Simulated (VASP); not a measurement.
Computed with PBEsol GGA, VASP's PBE PAW potentials (set 64) (plane waves; VASP). For the first row: Numerical set-up: 400 eV cut-off, 11×11×5 Γ-centred mesh, tetrahedra with Blöchl corrections, potentials Ge_d Mo_sv As.

```csv
system,energy (eV/atom)
GeMoAs (space group C2/m),-7.5037
Ge (diamond),-4.9367
Mo (bcc),-11.7769
As (a7),-5.1080
```

The references are the elements' solids at the same level; no temperature or zero-point terms are added.

**Question.** What is the formation energy per atom of GeMoAs?

**Answer.** The references average (2×(-4.9367) + 2×(-11.7769) + 2×(-5.1080))/6 = -7.2739 eV, so the formation energy is -7.5037 − (-7.2739) = -0.230 eV/atom.
